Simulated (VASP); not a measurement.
All values below come from modified Becke-Johnson potential (mBJ), VASP's PBE PAW potentials (set 64) (plane waves; VASP 6.6.1).

Input for VASP

INCAR:
```
# general
SYSTEM =Ga8AsSb7
PREC   =Accurate
ENCUT  =400   # plane-wave cut-off (eV)
LREAL  =Auto   # projection in real space or not
LASPH  =.True.   # aspherical one-centre terms

# electronic loop
EDIFF  =1E-6
NELM   =200
ALGO   =Normal
LMAXMIX=4   # l cut-off of mixed one-centre charges
LMIXTAU=.True.

# smearing
ISMEAR =0
SIGMA  =0.05   # width (eV)

# functional
METAGGA=MBJ

# ions
ISIF   =0

# output
LWAVE  =.False.
LCHARG =.False.
```

POSCAR:
```
Ga8AsSb7
1
    0.0000000000     6.1534907563     6.1534907563
    6.1534907563     0.0000000000     6.1534907563
    6.1534907563     6.1534907563     0.0000000000
Ga Sb As
8 7 1
Direct
  0.9998018501   0.9998018501   0.0005944495
  0.9998018501   0.9998018501   0.4998018501
  0.9863852695   0.5045382435   0.0045382435
  0.9998018501   0.5005944495   0.4998018501
  0.5045382435   0.9863852695   0.0045382435
  0.5005944495   0.9998018501   0.4998018501
  0.5045382435   0.5045382435   0.0045382435
  0.5045382435   0.5045382435   0.4863852695
  0.1248954558   0.1248954558   0.1251045442
  0.1250000000   0.1250000000   0.6250000000
  0.1248954558   0.6251045442   0.1251045442
  0.1248954558   0.6251045442   0.6248954558
  0.6251045442   0.1248954558   0.1251045442
  0.6251045442   0.1248954558   0.6248954558
  0.6251045442   0.6251045442   0.6248954558
  0.6250000000   0.6250000000   0.1250000000
```

KPOINTS:
```
Regular mesh
0
gamma
4 4 4
0 0 0
```

POTCAR, in this order: Ga_d Sb As (PBE.64 set). Program: vasp_std. Read from the step before: WAVECAR.

The resulting files:

**OUTCAR**
```
 ion  position               nearest neighbor table
   1  1.000  1.000  0.001-  11 2.66  13 2.66   9 2.66  10 2.67
   2  1.000  1.000  0.500-   9 2.66  12 2.66  14 2.66  10 2.67
   3  0.986  0.505  0.005-  16 2.57  11 2.70  12 2.70   9 2.70
   4  1.000  0.501  0.500-  11 2.66  15 2.66  12 2.66  10 2.67
   5  0.505  0.986  0.005-  16 2.57  13 2.70  14 2.70   9 2.70
   6  0.501  1.000  0.500-  13 2.66  15 2.66  14 2.66  10 2.67
   7  0.505  0.505  0.005-  16 2.57  13 2.70  15 2.70  11 2.70
   8  0.505  0.505  0.486-  16 2.57  15 2.70  12 2.70  14 2.70
   9  0.125  0.125  0.125-   2 2.66   1 2.66   3 2.70   5 2.70
  10  0.125  0.125  0.625-   1 2.67   4 2.67   6 2.67   2 2.67
  11  0.125  0.625  0.125-   1 2.66   4 2.66   3 2.70   7 2.70
  12  0.125  0.625  0.625-   2 2.66   4 2.66   3 2.70   8 2.70
  13  0.625  0.125  0.125-   1 2.66   6 2.66   5 2.70   7 2.70
  14  0.625  0.125  0.625-   2 2.66   6 2.66   5 2.70   8 2.70
  15  0.625  0.625  0.625-   4 2.66   6 2.66   7 2.70   8 2.70
  16  0.625  0.625  0.125-   3 2.57   5 2.57   7 2.57   8 2.57
  LATTYP: Found a face centered cubic cell.
 ALAT       =    12.3069815126
 Subroutine PRICEL returns:
 Original cell was already a primitive cell.
 Subroutine GETGRP returns: Found 24 space group operations
The static configuration has the point symmetry C_3v.
 The point group associated with its full space group is T_d .
The dynamic configuration has the point symmetry C_3v.
 Subroutine INISYM returns: Found 24 space group operations
 Subroutine IBZKPT returns following result:
 Found      8 irreducible k-points:

 Following reciprocal coordinates:
            Coordinates               Weight
  0.000000  0.000000  0.000000      1.000000
  0.250000  0.000000  0.000000      8.000000
  0.500000  0.000000  0.000000      4.000000
  0.250000  0.250000  0.000000      6.000000
  0.500000  0.250000  0.000000     24.000000
 -0.250000  0.250000  0.000000     12.000000
  0.500000  0.500000  0.000000      3.000000
 -0.250000  0.500000  0.250000      6.000000
   k-points           NKPTS =      8   k-points in BZ     NKDIM =      8   number of bands    NBANDS=     86
...
```

OSZICAR:
```
       N       E                     dE             d eps       ncg     rms          rms(c)
DAV:   1     0.310426294635E+04    0.31043E+04   -0.15674E+01  1786   0.256E+01    0.413E+00
DAV:   2     0.310464209781E+04    0.37915E+00   -0.75557E+00  1440   0.108E+01    0.327E+00
DAV:   3     0.310614118510E+04    0.14991E+01   -0.42577E-01  1652   0.304E+00    0.247E+00
DAV:   4     0.310889931470E+04    0.27581E+01   -0.15160E+00  1404   0.350E+00    0.914E-01
DAV:   5     0.310928416623E+04    0.38485E+00   -0.40005E-01  1504   0.197E+00    0.646E-01
DAV:   6     0.310968801325E+04    0.40385E+00   -0.49292E-02  1580   0.612E-01    0.233E-01
DAV:   7     0.310983112367E+04    0.14311E+00   -0.15238E-02  1510   0.323E-01    0.124E-01
DAV:   8     0.310990453239E+04    0.73409E-01   -0.66505E-03  1478   0.219E-01    0.374E-02
DAV:   9     0.310995012262E+04    0.45590E-01   -0.33831E-03  1476   0.243E-01    0.325E-02
DAV:  10     0.310993363585E+04   -0.16487E-01   -0.10940E-03  1448   0.114E-01    0.118E-02
DAV:  11     0.310994292400E+04    0.92882E-02   -0.15772E-04  1548   0.410E-02    0.680E-03
DAV:  12     0.310994896267E+04    0.60387E-02   -0.64691E-05  1508   0.306E-02    0.691E-03
DAV:  13     0.310994776602E+04   -0.11966E-02   -0.70514E-05  1198   0.239E-02    0.173E-03
DAV:  14     0.310994851540E+04    0.74938E-03   -0.49839E-06  1228   0.822E-03    0.160E-03
DAV:  15     0.310995010082E+04    0.15854E-02   -0.65030E-07   924   0.297E-03    0.663E-04
DAV:  16     0.310995005177E+04   -0.49051E-04   -0.25526E-07   814   0.234E-03    0.414E-04
DAV:  17     0.310995053821E+04    0.48644E-03   -0.81962E-08   802   0.150E-03    0.195E-04
DAV:  18     0.310995064074E+04    0.10253E-03   -0.38193E-08   814   0.947E-04    0.162E-04
DAV:  19     0.310995057525E+04   -0.65485E-04   -0.30885E-08   814   0.808E-04    0.581E-05
DAV:  20     0.310995052646E+04   -0.48790E-04   -0.12067E-08   814   0.596E-04    0.412E-05
DAV:  21     0.310995053986E+04    0.13393E-04   -0.46268E-09   814   0.358E-04    0.415E-05
DAV:  22     0.310995051880E+04   -0.21056E-04   -0.22196E-09   814   0.249E-04    0.356E-05
DAV:  23     0.310995052746E+04    0.86551E-05   -0.11881E-09   814   0.190E-04    0.235E-05
DAV:  24     0.310995052028E+04   -0.71741E-05   -0.69389E-10   814   0.138E-04    0.107E-05
DAV:  25     0.310995052186E+04    0.15799E-05   -0.41231E-10   814   0.103E-04    0.895E-06
DAV:  26     0.310995052127E+04   -0.58893E-06   -0.27299E-10   814   0.766E-05
   1 F= 0.31099505E+04 E0= 0.31099505E+04  d E =-.672999E-05
```

File OUTCAR:
```
------------------------ aborting loop because EDIFF is reached ----------------------------------------
  volume of cell :      466.01
      direct lattice vectors                 reciprocal lattice vectors
     0.000000000  6.153490756  6.153490756    -0.081254693  0.081254693  0.081254693
     6.153490756  0.000000000  6.153490756     0.081254693 -0.081254693  0.081254693
     6.153490756  6.153490756  0.000000000     0.081254693  0.081254693 -0.081254693
 POSITION                                       TOTAL-FORCE (eV/Angst)
 -----------------------------------------------------------------------------------
      6.15593      6.15593     12.30454         0.035958      0.035958     -0.035958
      9.22780      9.22780     12.30454        -0.035958     -0.035958     -0.035958
      3.13260      6.09764      9.17438        -0.455348      0.455348      0.455348
      6.15593      9.22780      9.23267         0.035958     -0.035958      0.035958
      6.09764      3.13260      9.17438         0.455348     -0.455348      0.455348
      9.22780      6.15593      9.23267        -0.035958      0.035958      0.035958
      3.13260      3.13260      6.20934        -0.455348     -0.455348     -0.455348
      6.09764      6.09764      6.20934         0.455348      0.455348     -0.455348
      1.53837      1.53837      1.53709        -0.000000     -0.000000     -0.117079
      4.61512      4.61512      1.53837        -0.000000     -0.000000     -0.000000
      4.61640      1.53837      4.61512         0.117079     -0.000000     -0.000000
      7.69186      4.61383      4.61512        -0.000000     -0.117079     -0.000000
      1.53837      4.61640      4.61512        -0.000000      0.117079     -0.000000
      4.61383      7.69186      4.61512        -0.117079     -0.000000     -0.000000
      7.69186      7.69186      7.69315        -0.000000     -0.000000      0.117079
      4.61512      4.61512      7.69186        -0.000000     -0.000000     -0.000000
 -----------------------------------------------------------------------------------
    total drift:                                0.003857      0.003857      0.003856
  FREE ENERGIE OF THE ION-ELECTRON SYSTEM (eV)
  ---------------------------------------------------
  free  energy   TOTEN  =      3109.9505212722 eV

  energy  without entropy=     3109.9505280022  energy(sigma->0) =     3109.95052464

     CMBJ =    1.0000

     CMBJA=   -0.0120

     CMBJB=    1.0230

     CMBJE=    0.5000

    CMBJ =    1.2082
```
(Selected blocks of OUTCAR.)

File OUTCAR:
```
 val. band max:        4.3066043486   @ k =   0.0000   0.0000   0.0000

 cond. band min:       4.5386775087   @ k =   0.0000   0.0000   0.0000


 Fermi energy:         4.4278094328

 k-point     1 :       0.0000    0.0000    0.0000
  band No.  band energies     occupation
      1     -11.0913      2.00000
      2     -11.0632      2.00000
      3     -11.0632      2.00000
      4     -11.0549      2.00000
      5     -11.0549      2.00000
      6     -11.0546      2.00000
      7     -11.0355      2.00000
      8     -11.0354      2.00000
      9     -11.0354      2.00000
     10     -11.0338      2.00000
     11     -11.0337      2.00000
     12     -11.0336      2.00000
     13     -10.9845      2.00000
     14     -10.9845      2.00000
     15     -10.9844      2.00000
     16     -10.9802      2.00000
     17     -10.9802      2.00000
     18     -10.9768      2.00000
     19     -10.9768      2.00000
     20     -10.9768      2.00000
     21     -10.9251      2.00000
     22     -10.9080      2.00000
     23     -10.9080      2.00000
     24     -10.9024      2.00000
     25     -10.9024      2.00000
     26     -10.9021      2.00000
     27     -10.8849      2.00000
     28     -10.8849      2.00000
     29     -10.8848      2.00000
     30     -10.8820      2.00000
     31     -10.8819      2.00000
     32     -10.8819      2.00000
     33     -10.8300      2.00000
     34     -10.8300      2.00000
     35     -10.8299      2.00000
     36     -10.8255      2.00000
     37     -10.8255      2.00000
     38     -10.8233      2.00000
     39     -10.8233      2.00000
     40     -10.8233      2.00000
     41      -6.9924      2.00000
     42      -6.0386      2.00000
     43      -5.1699      2.00000
     44      -5.1699      2.00000
     45      -5.1699      2.00000
     46      -4.6555      2.00000
     47      -4.4047      2.00000
     48      -4.4047      2.00000
     49      -1.9999      2.00000
     50      -1.9998      2.00000
     51      -1.9997      2.00000
...
```

mBJ is a potential without an energy functional, so only the levels count. Unless said otherwise, spin-orbit coupling is left out, though it shifts the bands of the heavy elements here.

The cell's shape comes from a PBE relaxation.
